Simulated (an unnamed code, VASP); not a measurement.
# TaCr2 (TaCr2 in the C11b ordering): VASP beside the unnamed code, part 2 of 2

Wanted: the spread between two codes on one cell, functional and k mesh. The cell is generated by rule, not measured, and may not be a known phase. The cell is taken from a series of runs on this material, whose earlier steps may have relaxed, scaled, displaced or heated it; both programs get it as it stands.

VASP 6.6.1 and the unnamed code.

So far: The starting structure; VASP: relaxation of cell and atoms, PBE, pair 1; the unnamed code: relaxation of cell and atoms, PBE, pair 1; Side by side.

## (5) VASP: relaxation of cell and atoms, PBE, pair 2

Level of this step: PBE, no spin polarisation; plane waves and PAW (Ta_pv, Cr_pv); invented cell (VASP).

The relaxed volume is the usual yardstick between codes: in a stiff, nearly cubic crystal its relative difference is about their pressure difference at one cell divided by the bulk modulus.

File INCAR:

```
SYSTEM = TaCr2
PREC = Accurate
ENCUT = 500
EDIFF = 1E-07
NELM = 120
ISMEAR = 1
SIGMA = 0.2
LREAL = .FALSE.
ALGO = Normal
GGA = PE
NBANDS = 23
LASPH = .TRUE.
LORBIT = 11
LWAVE = .FALSE.
LCHARG = .FALSE.
ISIF = 3
IBRION = 2
NSW = 80
EDIFFG = -0.005
GGA_COMPAT = .FALSE.
NELMIN = 4
KPAR = 2
```

File POSCAR:

```
TaCr2
1.0
    3.0094390000      0.0000000000      0.0000000000
    0.0000000000      3.0094390000      0.0000000000
    1.5047200000      1.5047200000      4.5776880000
Ta Cr
1 2
Direct
    0.0000000000      0.0000000000      0.0000000000
    0.6763780117      0.6763780117      0.6472437615
    0.3236218790      0.3236218790      0.3527564570
```

File KPOINTS:

```
Automatic mesh
0
Gamma
10 10 10
0 0 0
```

Potentials, in the order of the species: Ta_pv and Cr_pv (PBE family, release 64).

Started as:

```console
> mpirun -np 2 vasp_std
```

Numbers of over 12 decimals in the logs are rounded to 6 here.

Log:

```text
[... set-up lines as in an earlier step ...]
 entering main loop
       N       E                     dE             d eps       ncg     rms          rms(c)
DAV:   1     0.369030745662E+03    0.36903E+03   -0.19604E+04  4708   0.170E+03
DAV:   2    -0.175220028901E+02   -0.38655E+03   -0.37831E+03  4846   0.510E+02
DAV:   3    -0.346923591181E+02   -0.17170E+02   -0.16632E+02  6030   0.112E+02
DAV:   4    -0.350570085120E+02   -0.36465E+00   -0.36242E+00  5194   0.156E+01
[...]
DAV:  14    -0.308198709604E+02    0.28828E-06   -0.59661E-07  5271   0.651E-03    0.170E-03
DAV:  15    -0.308198706982E+02    0.26221E-06   -0.36552E-08  2990   0.233E-03    0.421E-04
DAV:  16    -0.308198707664E+02   -0.68243E-07   -0.17955E-08  2780   0.133E-03
   1 F= -.30819871E+02 E0= -.30820781E+02  d E =-.308199E+02
[... from here on, the cycles between the ionic steps are left out ...]
   2 F= -.30819758E+02 E0= -.30820639E+02  d E =0.112891E-03
   3 F= -.30819925E+02 E0= -.30820825E+02  d E =-.542938E-04
   4 F= -.30819925E+02 E0= -.30820825E+02  d E =-.542769E-04
   5 F= -.30819925E+02 E0= -.30820825E+02  d E =-.540801E-04
   6 F= -.30819925E+02 E0= -.30820825E+02  d E =-.542286E-04
   7 F= -.30819930E+02 E0= -.30820825E+02  d E =-.460474E-05
 trial-energy change:   -0.000005  1 .order   -0.000005   -0.000007   -0.000003
 step:   1.5761(harm=  1.5761)  dis= 0.00063  next Energy=   -30.819931 (dE=-0.642E-05)
 reached required accuracy - stopping structural energy minimisation
```

From OUTCAR (step 5):

```text
  Total       -0.0017905     -0.0017905      0.0097631      0.0000000      0.0000000      0.0000000
  in kB       -0.0692786     -0.0692786      0.3777663      0.0000000      0.0000000      0.0000000
  external PRESSURE =       0.0797364 kB  Pullay stress =       0.0000000 kB

 POSITION                                       TOTAL-FORCE (eV/Angst)
 -----------------------------------------------------------------------------------
      3.00796      3.00796     -0.00000         0.000000      0.000000     -0.000000
      3.00796      3.00796      2.96154        -0.000000     -0.000000     -0.002609
      1.50398      1.50398      1.61495         0.000000      0.000000      0.002609
 -----------------------------------------------------------------------------------
    total drift:                                0.000000      0.000000     -0.000683

  FREE ENERGIE OF THE ION-ELECTRON SYSTEM (eV)
  ---------------------------------------------------
  free  energy   TOTEN  =       -30.8199295997 eV

  energy  without entropy=      -30.8226169458  energy(sigma->0) =      -30.82082538

[... 2 parts as in an earlier step ...]

[... 2 further parts left out ...]
[key lines of the parts left out:]
E-fermi :   8.4805
```

## (6) the unnamed code: relaxation of cell and atoms, PBE, pair 2

The same cell, functional, mesh and smearing now go to the unnamed code, which takes its cutoff from its data sets.

The cell is taken from a series of runs on this material, whose earlier steps may have relaxed, scaled, displaced or heated it; both programs get it as it stands.

File input.yaml:

```yaml
crystal:
  lattice:
    - [3.0094394533, 0.0, 0.0]
    - [0.0, 3.0094394533, 0.0]
    - [1.5047197267, 1.5047197267, 4.5776882451]
  atoms:
    - { symbol: Ta, position: [0.0, 0.0, 0.0] }
    - { symbol: Cr, position: [0.6763781712, 0.6763781712, 0.6472436575] }
    - { symbol: Cr, position: [0.3236218288, 0.3236218288, 0.3527563425] }
kpoints:
  mp_grid: { grid: [10, 10, 10] }
hamiltonian:
  xc: pbe
scf:
  occupations: { method: methfessel_paxton, width: 0.2 }
output:
  forces: true
  stress: true
  eigenvalues: true
relax:
  adjacent_minimum: "off"
  f_tol: 0.001
  max_steps: 60
  cell: { stress_tol: 0.01 }
```

Started as:

```console
> dft run input.yaml --threads 4 --pin off --max-ram 8192MiB --backend cpu --events-out ev --progress --plain --runs-dir out
```

Log:

```text
[...]
Crystal: 3 atoms, lattice volume = 41.459 Å³
Basis set: ecut = 420 eV, 787 PW (Γ), exchange–correlation on 48×48×72 points (8 copies of the dense FFT grid, shifted against one another)
Bands: 25, of which v1, the nominal top of the filled ones, is band 21 counted from 1 (20 counted from 0)
Symmetry: 16 space group operations
[...]
k-points: 102 of 1000
[...]
--- Relaxed structure (4 steps of the walk, 4 accepted, 1 SCFs on fresh bases) ---
[...]
cell:  # Å, volume = 41.4524 Å³
    - [3.008906, 0, -1.643241728208119e-11]
    - [0, 3.008906, -1.6432417267715187e-11]
    - [1.504453, 1.504453, 4.578596]
  atoms:
    - { symbol: Ta, position: [0, 0, 0] }
    - { symbol: Cr, position: [0.676397, 0.676397, 0.647206] }
    - { symbol: Cr, position: [0.323603, 0.323603, 0.352794] }
[key lines of the parts left out:]
SCF converged after 7 iterations
Free energy (F): -16687.698942 eV
Fermi energy:    18.900463 eV
P = ⅓ Tr σ = 0.0017 GPa (0.017 kbar)
```

The job ended after 6.4 s (4 threads of Arm Neoverse V2, shared host; peak memory 0.41 GiB).

## (7) Differences

What differs besides the data sets and the points named for the pairs above, as far as they apply: the data sets hold 41 valence electrons in the unnamed code (on its default PAW (the set named soft_2) files) and 35 in VASP. Total energies have different zeros and are not compared.

Both answers:

```
                                         quantity  unnamed  VASP  difference
                                      volume (Å³)   41.45  41.41     +0.11 %
edge a after relaxation, in the typed setting (Å)   3.009  3.008     +0.03 %
edge c after relaxation, in the typed setting (Å)   5.049  5.047     +0.04 %
```

## (8) the unnamed code: zone-centre phonons, PBE

Second derivatives magnify differences that forces hide, and they need a tight electronic threshold.

The cell is taken from a series of runs on this material, whose earlier steps may have relaxed, scaled, displaced or heated it; both programs get it as it stands.

File input.yaml:

```yaml
crystal:
  lattice:
    - [3.008906086, 0.0, 0.0]
    - [0.0, 3.008906086, 0.0]
    - [1.504453043, 1.504453043, 4.5785955505]
  atoms:
    - { symbol: Ta, position: [0.0, 0.0, 0.0] }
    - { symbol: Cr, position: [0.6763970599, 0.6763970599, 0.6472058802] }
    - { symbol: Cr, position: [0.3236029401, 0.3236029401, 0.3527941198] }
kpoints:
  mp_grid: { grid: [6, 6, 6] }
hamiltonian:
  xc: pbe
scf:
  occupations: { method: methfessel_paxton, width: 0.2 }
output:
  eigenvalues: true
phonons:
  method: dfpt
  qmesh: [2, 2, 2]
  temperatures: { t_max: 1000, t_step: 50 }
  qpath:
    path:
      - [[0.0, 0.0, 0.0], [0.5, 0.5, 0.5], [0.5, 0.5, 0.75], [0.5, 0.0, 0.5], [0.0, 0.0, 0.0], [0.0, 0.0, 0.5], [0.44601629, 0.0, 0.72300815]]
      - [[0.55398371, 0.0, 0.27699185], [0.0, 0.0, 0.0]]
      - [[0.5, 0.5, 0.5], [0.55398371, 0.44601629, 0.5]]
      - [[0.44601629, 0.44601629, 0.94601629], [0.0, 0.0, 0.5]]
    npoints: 10
```

Log:

```text
[...]
Crystal: 3 atoms, lattice volume = 41.452 Å³
Basis set: ecut = 420 eV, 787 PW (Γ), exchange–correlation on 72×72×72 points (8 copies of the dense FFT grid, shifted against one another)
Bands: 25, of which v1, the nominal top of the filled ones, is band 21 counted from 1 (20 counted from 0)
Symmetry: 16 space group operations
k-points: 30 of 216
[...]
largest difference from the sums on the solved wave vectors: F 6.73e-2 eV, S 9.96e-5 and C_V 3.23e-5 eV/K
  zero-point energy: 0.116727 eV/cell   skipped modes (ω ≤ 0): 3   left out of the sums: 4.92e-5 of the cell's modes: C_V's classical limit lies that fraction below 3 k_B per atom; for a crystal, a wire or a layer, F and S can be off by more, and a phonons.interpolated_qmesh denser along its periods is the remedy for the sampling
[key lines of the parts left out:]
SCF converged after 9 iterations
Free energy (F): -16687.682193 eV
Fermi energy:    18.856286 eV
```

The job ended after 30 s (4 threads of Arm Neoverse V2, shared host; peak memory 0.61 GiB).

## (9) VASP: zone-centre phonons, PBE

The same cell, functional, mesh and smearing now go to VASP, with its own data sets.

File INCAR:

```
SYSTEM = TaCr2
PREC = Accurate
ENCUT = 500
EDIFF = 1E-08
NELM = 120
ISMEAR = 1
SIGMA = 0.2
LREAL = .FALSE.
ALGO = Normal
GGA = PE
NBANDS = 23
LASPH = .TRUE.
LORBIT = 11
LWAVE = .FALSE.
LCHARG = .FALSE.
ISIF = 2
IBRION = 8
GGA_COMPAT = .FALSE.
KPAR = 2
```

File POSCAR:

```
TaCr2
1.0
    3.0089060860      0.0000000000      0.0000000000
    0.0000000000      3.0089060860      0.0000000000
    1.5044530430      1.5044530430      4.5785955505
Ta Cr
1 2
Direct
    0.0000000000      0.0000000000      0.0000000000
    0.6763970599      0.6763970599      0.6472058802
    0.3236029401      0.3236029401      0.3527941198
```

File KPOINTS:

```
Automatic mesh
0
Gamma
6 6 6
0 0 0
```

Started as:

```console
> mpirun -np 2 vasp_std
```

Log:

```text
[... set-up lines as in an earlier step ...]
 entering main loop
       N       E                     dE             d eps       ncg     rms          rms(c)
DAV:   1     0.369663163699E+03    0.36966E+03   -0.19644E+04  1380   0.170E+03
DAV:   2    -0.169930072320E+02   -0.38666E+03   -0.37844E+03  1401   0.511E+02
DAV:   3    -0.347303644009E+02   -0.17737E+02   -0.17171E+02  1831   0.112E+02
DAV:   4    -0.350543143014E+02   -0.32395E+00   -0.32217E+00  1501   0.147E+01
[...]
DAV:  16    -0.308028103231E+02   -0.86959E-07   -0.81141E-08  1614   0.186E-03    0.208E-04
DAV:  17    -0.308028103541E+02   -0.30994E-07   -0.64851E-09   858   0.744E-04    0.865E-05
DAV:  18    -0.308028103542E+02   -0.82764E-10   -0.14968E-09   774   0.334E-04
   1 F= -.30802810E+02 E0= -.30801431E+02  d E =-.413722E-02
 Linear response reoptimize wavefunctions to high precision
DAV:   1    -0.308028103538E+02    0.41564E-09   -0.38841E-10   823   0.165E-04
DAV:   2    -0.308028103538E+02   -0.90949E-11   -0.13145E-10   788   0.733E-05
 Linear response DOF=           4
 Linear response progress:
[...]
RMM:  24    -0.773598113350E+00    0.49083E-09   -0.10173E-07  3240   0.321E-05    0.264E-06
RMM:  25    -0.773598112426E+00    0.92336E-09   -0.12203E-07  3138   0.304E-05    0.300E-06
RMM:  26    -0.773598111314E+00    0.11119E-08   -0.54839E-08  3115   0.289E-05    0.320E-06
 first order change of Fermi-energy  -0.19454E-03
 force on displaced ion       2 direction 1 :  -7.242   0.000   0.009
 Linear response progress:
  Degree of freedom:   4/  4
       N       E                     dE             d eps       ncg     rms          rms(c)
RMM:   1    -0.721103073662E+00   -0.72110E+00   -0.35253E+01  1429   0.129E+02
RMM:   2    -0.812268474511E+00   -0.91165E-01   -0.12434E-01  1958   0.301E+00    0.394E-01
RMM:   3    -0.834220312553E+00   -0.21952E-01   -0.54145E-02  1957   0.166E+00    0.186E+00
RMM:   4    -0.813086675643E+00    0.21134E-01   -0.17554E-02  1802   0.115E+00    0.233E-01
[...]
RMM:  21    -0.811021596710E+00    0.22361E-07   -0.35817E-08  2420   0.430E-05    0.405E-05
RMM:  22    -0.811021618488E+00   -0.21778E-07   -0.13170E-08  2105   0.364E-05    0.259E-05
RMM:  23    -0.811021621261E+00   -0.27724E-08   -0.20671E-08  2151   0.300E-05    0.268E-05
 first order change of Fermi-energy  -0.73522E+00
 force on displaced ion       2 direction 3 :   0.000   0.000 -13.915
 Linear response finished
```

From OUTCAR (step 9):

```text
  Total        0.1260095      0.1260095     -0.1642954      0.0000000     -0.0000000      0.0000000
  in kB        4.8703960      4.8703960     -6.3501844      0.0000000     -0.0000000      0.0000000
  external PRESSURE =       1.1302025 kB  Pullay stress =       0.0000000 kB

 POSITION                                       TOTAL-FORCE (eV/Angst)
 -----------------------------------------------------------------------------------
      0.00000      0.00000      0.00000         0.000000      0.000000      0.000000
      3.00891      3.00891      2.96329        -0.000000     -0.000000     -0.089162
      1.50445      1.50445      1.61530         0.000000      0.000000      0.089162
 -----------------------------------------------------------------------------------
    total drift:                               -0.000000     -0.000000     -0.000000

[... 2 further parts left out ...]
```

## (10) Comparison

What differs besides the data sets and the points named for the pairs above, as far as they apply: VASP's run holds the zone centre alone; the data sets hold 41 valence electrons in the unnamed code (on its default PAW (the set named soft_2) files) and 35 in VASP. Total energies have different zeros and are not compared.

The two programs side by side:

```
                  quantity  unnamed  VASP  difference
optical mode 1 to 2 (cm⁻¹)   188.3  188.2     +0.07 %
optical mode 3 to 4 (cm⁻¹)   231.2  230.7     +0.21 %
     optical mode 5 (cm⁻¹)   248.1  248.2     -0.04 %
     optical mode 6 (cm⁻¹)   327.1  326.2     +0.27 %
```

Modes are paired by rising frequency, not by their patterns, so a pair may set unlike modes beside each other; they are those without the splitting of longitudinal modes.

## (11) What came out

```
difference in volume (relaxation of cell and atoms, PBE, pair 1)                                                  : 0.11 %
difference in volume (relaxation of cell and atoms, PBE, pair 2)                                                  : 0.11 %
r.m.s. difference of the optical zone-centre modes, each program's sorted by frequency (zone-centre phonons, PBE) : 0.47 cm⁻¹
```

**Reading.** The difference in volume is 0.11 % (relaxation of cell and atoms, PBE, pair 2), within the 1.2 % picked in this series as the mark of a large difference, as far as the stopping tolerances let one tell. The data sets hold unlike numbers of valence electrons (41 in the unnamed code and 35 in VASP), so part of the differences may come from the potentials. 2 further pairs of this series are not shown here. Such differences can come from data sets, numerical settings and the points named under the comparisons, not from the functional's error against experiment.

[Lines on the potential files, build, host, timing and source positions are cut from VASP's logs without a mark.]

[Logs are printed without paths, hosts, clocks, repeated set-up lines and the standing remarks that a program may print on its own settings, such as how far it seeks lower states.]

[Hosts, paths, dates, database ids (printed as entryN), source tags and the programs' standing remarks are cut or masked in the printed files.]

[VASP runs that did not converge can be left out without a line of their own.]
